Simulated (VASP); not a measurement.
Here is the system:

```xyz
3
Lattice="2.2800 -3.9491 0.0000 2.2800 3.9491 0.0000 0.0000 0.0000 6.9800" Properties=species:S:1:pos:R:3 pbc="T T T"
Pb     0.0000     0.0000     0.0000
I      2.2800     1.3164     1.8706
I      2.2800    -1.3164     5.1094
```

Level of theory: PBE GGA, VASP's PBE PAW potentials (set 64) (plane waves; VASP). Settings: PREC = Normal, 500 eV cut-off, 4×4×4 Γ-centred mesh, Gaussian smearing of 0.010 eV, potentials Pb_d_GW I_GW.

Problem. Give the stress tensor in GPa (positive for a compressed cell).

Solution. 
```
1.43  0.00  0.00
0.00  1.43  0.00
0.00  0.00  1.44
```
The pressure is its mean diagonal, 1.43 GPa.

The compound is PbI2 in the 1T layered structure. The cell was not relaxed at this level.
